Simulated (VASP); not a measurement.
# Si8BC8N in VASP: notebook

Si8BC8N is run at these levels: PBE; tasks: single point.

Program: VASP 6.6.1. These are calculated values, not measurements. Logs are shortened: lines on timing, memory, paths and dates and some standing lists are left out, and cuts for length are marked.

### 1 The cell of the first run

The cell holds a disordered packing, 18 atoms: a = 5.587 Å, b = 5.720 Å, c = 6.073 Å, α = 90.21°, β = 90.81°, γ = 92.30°.

### 2 Single point, PBE

The input, INCAR:

```
PREC = Accurate
ENCUT = 520
EDIFF = 1E-6
ISMEAR = -1
SIGMA = 0.2482
LREAL = Auto
LASPH = T
NELM = 80
ALGO = Normal
ISIF = 2
LWAVE = F
LCHARG = F
GGA = PE
NBANDS = 51
ISYM = 0
```

The input, KPOINTS:

```
Automatic mesh
0
Gamma
  1 1 1
  0.25 0.25 0.25
```

The input, POSCAR:

```
Si8BC8N
1.0
    5.5858750000     -0.1133160000     -0.0411110000
   -0.1133160000      5.7189320000     -0.0113280000
   -0.0411110000     -0.0113280000      6.0730380000
Si C B N
8 8 1 1
Direct
    0.6565832741      0.7432714409      0.7146396209
    0.2662839043      0.2499655717      0.0652259722
    0.9384833178      0.0486549943      0.3257793137
    0.5542032462      0.2478952791      0.4870364729
    0.6988817654      0.6026004417      0.1485225329
    0.1542369178      0.3176193308      0.5873802907
    0.1067727451      0.6140796287      0.1183420602
    0.6595564141      0.3553764263     -0.1184391193
    0.7110873679      1.0195292640      0.5309813211
    0.6481246616      0.9410177841      0.1326645581
    0.6725469389     -0.0478768239     -0.0878027227
    0.0906694506      0.0724801790      0.8454197993
    0.1561643209      0.7934376284      0.8263529938
    0.5340941020     -0.1110255708      0.3343841163
    0.2444224085      0.7056229495      0.6436878456
    0.8636295609      0.1292359028      0.9061875884
    0.2956747618      0.8163100045      0.4259997459
    0.6890329325      0.4905249858      0.3912943571
```

Potentials or basis: VASP PAW PBE potentials, release 64 (Si, C, B, N).

The run is started by

```bash
> cat potpaw_PBE.64/Si/POTCAR potpaw_PBE.64/C/POTCAR potpaw_PBE.64/B/POTCAR potpaw_PBE.64/N/POTCAR > POTCAR
> mpirun -np 1 vasp_std > vasp.out
```

OUTCAR:

```text
PREC = Accurate
   ENCUT = 520
   EDIFF = 1E-6
   ISMEAR = -1
   LREAL = Auto
   LASPH = T
   NELM = 80
   ISIF = 2
   GGA = PE
   ISYM = 0

 ion  position               nearest neighbor table
   1  0.657  0.743  0.715-  11 1.69   9 1.95  15 2.34   8 2.44  18 2.45  14 2.55   5 2.77
   2  0.266  0.250  0.065-  12 1.91   7 2.32  16 2.51   8 2.53   3 2.67   6 2.99   4 3.01   5 3.12

   3  0.938  0.049  0.326-   9 1.80  10 2.06  14 2.40   6 2.47  17 2.51   2 2.67   4 2.67   7 2.97
                             5 3.02
   4  0.554  0.248  0.487-   9 1.62  18 1.66  14 2.25   6 2.37   8 2.53   3 2.67   5 2.99   2 3.01

   5  0.699  0.603  0.149-  18 1.61  10 1.97   8 2.15  14 2.22   7 2.29  11 2.47   1 2.77   4 2.99
                             3 3.02   2 3.12
   6  0.154  0.318  0.587-  12 2.13  15 2.28   4 2.37   3 2.47   2 2.99
   7  0.107  0.614  0.118-  13 2.07   5 2.29   2 2.32  17 2.40   3 2.97
   8  0.660  0.355  0.882-  16 1.76   5 2.15  11 2.32   1 2.44   4 2.53   2 2.53
   9  0.711  0.020  0.531-   4 1.62  14 1.69   3 1.80   1 1.95
  10  0.648  0.941  0.133-  11 1.35  14 1.42   5 1.97   3 2.06
  11  0.673  0.952  0.912-  10 1.35  16 1.44   1 1.69   8 2.32   5 2.47
  12  0.091  0.072  0.845-  16 1.38  13 1.66   2 1.91   6 2.13
  13  0.156  0.793  0.826-  15 1.33  12 1.66   7 2.07
  14  0.534  0.889  0.334-  10 1.42  17 1.50   9 1.69   5 2.22   4 2.25   3 2.40   1 2.55
  15  0.244  0.706  0.644-  13 1.33  17 1.49   6 2.28   1 2.34
  16  0.864  0.129  0.906-  12 1.38  11 1.44   8 1.76   2 2.51
  17  0.296  0.816  0.426-  15 1.49  14 1.50   7 2.40   3 2.51
  18  0.689  0.491  0.391-   5 1.61   4 1.66   1 2.45

IMPORTANT INFORMATION: All symmetrisations will be switched off!
NOSYMM: (Re-)initialisation of all symmetry stuff for point group C_1.

----------------------------------------------------------------------------------------

                                     Primitive cell

  volume of cell :     193.9162

  direct lattice vectors                    reciprocal lattice vectors
     5.585875000 -0.113316000 -0.041111000     0.179103995  0.003551215  0.001219056
    -0.113316000  5.718932000 -0.011328000     0.003551215  0.174928881  0.000350333
    -0.041111000 -0.011328000  6.073038000     0.001219056  0.000350333  0.164671139

  length of vectors
     5.587175507  5.720065739  6.073187712     0.179143345  0.174965275  0.164676024

  position of ions in fractional coordinates (direct lattice)
     0.656583274  0.743271441  0.714639621
     0.266283904  0.249965572  0.065225972
     0.938483318  0.048654994  0.325779314
     0.554203246  0.247895279  0.487036473
     0.698881765  0.602600442  0.148522533
     0.154236918  0.317619331  0.587380291
     0.106772745  0.614079629  0.118342060
     0.659556414  0.355376426  0.881560881
     0.711087368  0.019529264  0.530981321
     0.648124662  0.941017784  0.132664558
     0.672546939  0.952123176  0.912197277
     0.090669451  0.072480179  0.845419799
     0.156164321  0.793437628  0.826352994
     0.534094102  0.888974429  0.334384116
     0.244422409  0.705622949  0.643687846
     0.863629561  0.129235903  0.906187588
     0.295674762  0.816310004  0.425999746
     0.689032932  0.490524986  0.391294357

  ion indices of the primitive-cell ions
   primitive index   ion index
                 1           1
                 2           2
                 3           3
                 4           4
                 5           5
                 6           6
                 7           7
                 8           8
                 9           9
                10          10
                11          11
                12          12
                13          13
                14          14
                15          15
                16          16
                17          17
                18          18

----------------------------------------------------------------------------------------

 KPOINTS: Automatic mesh

Automatic generation of k-mesh.
 Grid dimensions read from file:
 generate k-points for:    1    1    1

 Generating k-lattice:

  Cartesian coordinates                     Fractional coordinates (reciprocal lattice)
     0.179103995  0.003551215  0.001219056     1.000000000 -0.000000000  0.000000000
     0.003551215  0.174928881  0.000350333    -0.000000000  1.000000000  0.000000000
     0.001219056  0.000350333  0.164671139    -0.000000000 -0.000000000  1.000000000

  Length of vectors
     0.179143345  0.174965275  0.164676024

  Shift w.r.t. Gamma in fractional coordinates (k-lattice)
     0.250000000  0.250000000  0.250000000

 Subroutine IBZKPT returns following result:
 ===========================================

 Found      1 irreducible k-points:

 Following reciprocal coordinates:
            Coordinates               Weight
  0.250000  0.250000  0.250000      2.000000
   k-points           NKPTS =      1   k-points in BZ     NKDIM =      1   number of bands    NBANDS=     51
   number of dos      NEDOS =    301   number of ions     NIONS =     18
   total plane-waves  NPLWV =  96768
   dimension x,y,z NGX =    42 NGY =   48 NGZ =   48
   dimension x,y,z NGXF=    84 NGYF=   96 NGZF=   96
   ions per type =               8   8   1   1
   NGX,Y,Z   is equivalent  to a cutoff of  12.50, 13.95, 13.14 a.u.
   NGXF,Y,Z  is equivalent  to a cutoff of  24.99, 27.90, 26.28 a.u.
 SYSTEM =  unknown system
   PREC   = accura    normal or accurate (medium, high low for compatibility)
   ISTART =      0    job   : 0-new  1-cont  2-samecut
   ICHARG =      2    charge: 1-file 2-atom 10-const
   ISPIN  =      1    spin polarized calculation?
   LNONCOLLINEAR =      F non collinear calculations
   LSORBIT =      F    spin-orbit coupling
   LASPH  =      T    aspherical Exc in radial PAW
   ENCUT  =  520.0 eV  38.22 Ry    6.18 a.u.  10.39 10.64 11.29*2*pi/ulx,y,z
   NELM   =     80;   NELMIN=  2; NELMDL= -5     # of ELM steps
   EDIFF  = 0.1E-05   stopping-criterion for ELM
   LREAL  =      T    real-space projection
   EDIFFG = 0.1E-04   stopping-criterion for IOM
   NSW    =      0    number of steps for IOM
   IBRION =     -1    ionic relax: 0-MD 1-quasi-New 2-CG
   NFREE  =      0    steps in history (QN), initial steepest desc. (CG)
   ISIF   =      2    stress and relaxation
   ISYM   =      0    0-nonsym 1-usesym 2-fastsym
   POTIM  = 0.5000    time-step for ionic-motion
   TEBEG  =    0.0;   TEEND  =   0.0 temperature during run
   PSTRESS=    0.0 pullay stress
   NELECT =      72.0000    total number of electrons
   NUPDOWN=      -1.0000    fix difference up-down
   EMIN   =  10.00;   EMAX   =-10.00  energy-range for DOS
   EFERMI =   0.00;   METHOD = LEGACY
   ISMEAR =    -1;   SIGMA  =   0.25  broadening in eV -4-tet -1-fermi 0-gaus
   EFERMI_NEDOS =   21; number of points for ismear=-14 and -15
   IALGO  =     38    algorithm
   IMIX   =      4    mixing-type and parameters
     AMIX     =   0.40;   BMIX     =  1.00
     AMIX_MAG =   1.60;   BMIX_MAG =  1.00
  volume/ion in A,a.u.               =      10.77        72.70
  Fermi-wavevector in a.u.,A,eV,Ry     =   1.176651  2.223548 18.837367  1.384507
  Thomas-Fermi vector in A             =   2.313011
   LORBIT       =      0    0 simple, 1 ext, 2 COOP (PROOUT), +10 PAW based schemes
   GGA     = PE    functional components
   LHFCALC =     F    Hartree Fock is set to
   AEXX    =    0.0000 exact exchange contribution
   IVDW    =     0    specifies the selected vdW correction
   LEPSILON=     F    determine dielectric tensor
   LRPA    =     F    only Hartree local field effects (RPA)
 non-spin polarized calculation
  energy-cutoff  :      520.00
  volume of cell :      193.92
 maximum number of plane-waves:      5218
 NGX is ok and might be reduce to    42
   NGX = 21   NGY = 21   NGZ = 23

 number of electron      71.9999998 magnetization

 Free energy of the ion-electron system (eV)
  ---------------------------------------------------
  ext. energy  EPLUGINS =         0.00000000
  ---------------------------------------------------
  free energy    TOTEN  =      -115.08310488 eV

  energy without entropy =     -114.37824225  energy(sigma->0) =     -114.73067357

 E-fermi :   8.1495     XC(G=0): -11.1199

 val. band max:        7.7681327962   @ k =   0.2500   0.2500   0.2500
 cond. band min:       8.4626677750   @ k =   0.2500   0.2500   0.2500
 fundamental gap:      0.6945349788
 Fermi energy:         8.1494976197

 k-point     1 :       0.2500    0.2500    0.2500
  band No.  band energies     occupation
      1     -10.5036      2.00000
      2      -9.0260      2.00000
      3      -8.0525      2.00000
      4      -7.6373      2.00000
      5      -6.3958      2.00000
      6      -4.9867      2.00000
      7      -3.9068      2.00000
      8      -3.1971      2.00000
      9      -2.3324      2.00000
     10      -1.7833      2.00000
     11      -1.3289      2.00000
     12      -1.0724      2.00000
     13      -0.6723      2.00000
     14      -0.0878      2.00000
     15       0.2937      2.00000
     16       0.6787      2.00000
     17       0.9953      2.00000
     18       1.6022      2.00000
     19       2.1481      2.00000
     20       2.4399      2.00000
     21       2.9393      2.00000
     22       3.1953      2.00000
     23       3.3476      2.00000
     24       3.6225      2.00000
     25       3.9553      2.00000
     26       4.4049      2.00000
     27       4.5838      2.00000
     28       5.0968      1.99999
     29       5.2897      1.99998
     30       5.6998      1.99990
     31       6.0707      1.99954
     32       6.4856      1.99755
     33       6.7114      1.99393
     34       7.0595      1.97555
     35       7.4154      1.90125
     36       7.7681      1.64592
     37       8.4627      0.44134
     38       9.2015      0.02845
     39       9.4464      0.01070
     40       9.6365      0.00499
     41      10.0971      0.00078
     42      10.5994      0.00010
     43      10.9124      0.00003
     44      11.1884      0.00001
     45      11.7374      0.00000
     46      12.2151      0.00000
     47      12.3396      0.00000
     48      12.5897      0.00000
 [bands above 48 left out]

------------------------ aborting loop because EDIFF is reached ----------------------------------------

  FORCE on cell =-STRESS in cart. coord.  units (eV):
  Direction    XX          YY          ZZ          XY          YZ          ZX
  --------------------------------------------------------------------------------------
  -------------------------------------------------------------------------------------
  Total       17.3425054     14.6818400     37.9861893     -1.4857619      3.9822667     -4.0029349
  in kB      143.2875198    121.3045286    313.8500894    -12.2756850     32.9023463    -33.0731114
  external PRESSURE =     192.8140459 kB  Pullay stress =       0.0000000 kB

 VOLUME and BASIS-vectors are now :
 -----------------------------------------------------------------------------
  energy-cutoff  :      520.00
  volume of cell :      193.92
      direct lattice vectors                 reciprocal lattice vectors
     5.585875000 -0.113316000 -0.041111000     0.179103995  0.003551215  0.001219056
    -0.113316000  5.718932000 -0.011328000     0.003551215  0.174928881  0.000350333
    -0.041111000 -0.011328000  6.073038000     0.001219056  0.000350333  0.164671139

 POSITION                                       TOTAL-FORCE (eV/Angst)
 -----------------------------------------------------------------------------------
      3.55399      4.16822      4.30462        -0.036628     -1.864549     -3.959169
      1.45642      1.39862      0.38234         0.757512     -0.243644      0.031594
      5.22334      0.16822      1.93934         3.130399     -0.158990     -0.490701
      3.04760      1.34938      2.93220        -4.869756      5.200670      0.131854
      3.82948      3.36535      0.86643         1.266883      1.223137      0.627499
      0.80141      1.79231      3.55724         1.349935      0.464822      0.399877
      0.52197      3.49844      0.70735         1.166355      1.818052     -0.176957
      3.60769      1.94765      5.32261        -2.083130      0.736785     -1.563359
      3.94800      0.02509      3.19522         1.372971     -7.981867     -0.364046
      3.50826      5.30667      0.76837         0.536075     -1.189731      4.397323
      3.61137      5.35858      5.50137        -1.338935      1.098781      2.233191
      0.46350      0.39466      5.12972         2.584752     -1.156862     -0.861790
      0.74843      4.51056      5.00306        -1.747735      2.843432      2.555347
      2.86890      5.01967      1.99870        -0.935129      3.267348      0.139092
      1.25889      4.00042      3.89110         0.642982     -1.827433     -0.869887
      4.77223      0.63096      5.46634         0.251208     -0.620025     -1.804141
      1.54159      4.63009      2.56571        -2.330088     -0.932124     -2.846793
      3.77718      2.72277      2.34246         0.282328     -0.677802      2.421069
 -----------------------------------------------------------------------------------
    total drift:                                0.010157      0.006878     -0.008163

  FREE ENERGIE OF THE ION-ELECTRON SYSTEM (eV)
  ---------------------------------------------------
  free  energy   TOTEN  =      -115.0831048847 eV

  energy  without entropy=     -114.3782422457  energy(sigma->0) =     -114.73067357
```

It took 55 s on 1 thread of Intel Xeon 8259CL, shared host; peak memory 0.29 GiB.

What came out:

```yaml
Free_energy: -115.0831 eV
Pressure: 19.3 GPa
Largest_force: 8.107 eV/Å
```

Forces on the atoms (eV/Å):
```
Si  -0.037 -1.865 -3.959
Si   0.758 -0.244  0.032
Si   3.130 -0.159 -0.491
Si  -4.870  5.201  0.132
Si   1.267  1.223  0.627
Si   1.350  0.465  0.400
Si   1.166  1.818 -0.177
Si  -2.083  0.737 -1.563
C    1.373 -7.982 -0.364
C    0.536 -1.190  4.397
C   -1.339  1.099  2.233
C    2.585 -1.157 -0.862
C   -1.748  2.843  2.555
C   -0.935  3.267  0.139
C    0.643 -1.827 -0.870
C    0.251 -0.620 -1.804
B   -2.330 -0.932 -2.847
N    0.282 -0.678  2.421
```

Stress tensor (GPa, compression positive):
```
14.33 -1.23 -3.31
-1.23 12.13  3.29
-3.31  3.29 31.39
```

Caveat: the k points lie up to 1.13 Å⁻¹ apart; the atoms stand as in a frame of molecular dynamics.

### 3 Single point, PBE

The input, INCAR:

```
  PREC = Accurate
  ENCUT = 520
  EDIFF = 1E-6
  ISMEAR = -1
  SIGMA = 0.1379
  LREAL = Auto
  LASPH = T
  NELM = 100
  ALGO = Normal
  ISIF = 2
  LWAVE = F
  LCHARG = T
  GGA = PE
  LELF = T
  LVHAR = T
  ISYM = 0
  NBANDS = 51
```

KPOINTS is that of step 2.

The input, POSCAR:

```
Si8BC8N
1.0
    5.5858750000     -0.1133160000     -0.0411110000
   -0.1133160000      5.7189320000     -0.0113280000
   -0.0411110000     -0.0113280000      6.0730380000
Si C B N
8 8 1 1
Direct
    0.5856038614      0.6969184024      0.6207332231
    0.2940182339      0.1288914774      0.0478128848
    0.9773939944      0.0085700012      0.3113414942
    0.5796806839      0.1938133297      0.4201233007
    0.7780398891      0.5407581090      0.1570873928
    0.2451948628      0.3042661693      0.6466305551
    0.1874891458      0.5699765090      0.0688009132
    0.5811991859      0.3471291245      0.8662333347
    0.7309338296     -0.0215268681      0.5567450038
    0.6884961116      0.8596381841      0.1476601571
    0.6716677153      0.9245798606      0.9274940437
    0.0981766249      0.0649598077      0.8204220036
    0.1874377849      0.8062891448      0.8190405524
    0.4833870052      0.9347872208      0.2561854203
    0.2182616317      0.6668708269      0.5944894905
    0.7928012881      0.0853070860      0.7836646523
    0.2634684175      0.7697769337      0.3564399701
    0.6940811011      0.4693897216      0.4507772905
```

Potentials or basis: VASP PAW PBE potentials, release 64 (Si, C, B, N).

The run is started by

```bash
> cat potpaw_PBE.64/Si/POTCAR potpaw_PBE.64/C/POTCAR potpaw_PBE.64/B/POTCAR potpaw_PBE.64/N/POTCAR > POTCAR
> mpirun -np 1 vasp_std > vasp.out
```

It took 62 s on 1 thread of Intel Xeon 8259CL, shared host; peak memory 0.29 GiB.

It converged, with:

```
Free energy   : -119.2724 eV
Pressure      : 7.6 GPa
Largest force : 3.822 eV/Å
```

Forces in eV/Å, atoms in the order of the input:
```
Si  -0.419 -0.757  1.843
Si  -0.302  0.874  1.975
Si  -0.659 -0.943  0.967
Si  -3.277  1.622  0.478
Si  -0.315 -0.858  1.439
Si  -0.362  0.668 -1.876
Si  -0.377  0.931  0.667
Si   2.671  0.716  0.530
C    3.288  0.369  1.913
C    2.302 -0.195 -0.837
C   -1.010 -0.592 -2.384
C   -1.889 -1.601 -1.443
C   -0.604 -0.917 -3.291
C   -3.618  0.015 -0.075
C    0.572  0.192  3.233
C    2.818 -1.431  0.824
B   -0.249  0.042 -1.314
N    1.430  1.866 -2.648
```

Stress tensor (GPa, compression positive):
```
 9.52  6.47  6.14
 6.47 -1.12  1.55
 6.14  1.55 14.43
```

Levels at points of the mesh, in eV from the Fermi level:
| k point | band 33 | band 34 | band 35 | band 36 | band 37 | band 38 | band 39 | band 40 |
| --- | --- | --- | --- | --- | --- | --- | --- | --- |
| (0.25, 0.25, 0.25) | -1.34 | -1.00 | -0.84 | -0.26 | 0.26 | 1.06 | 1.62 | 1.98 |

Caveat: the k points lie up to 1.13 Å⁻¹ apart; the atoms stand as in a frame of molecular dynamics.
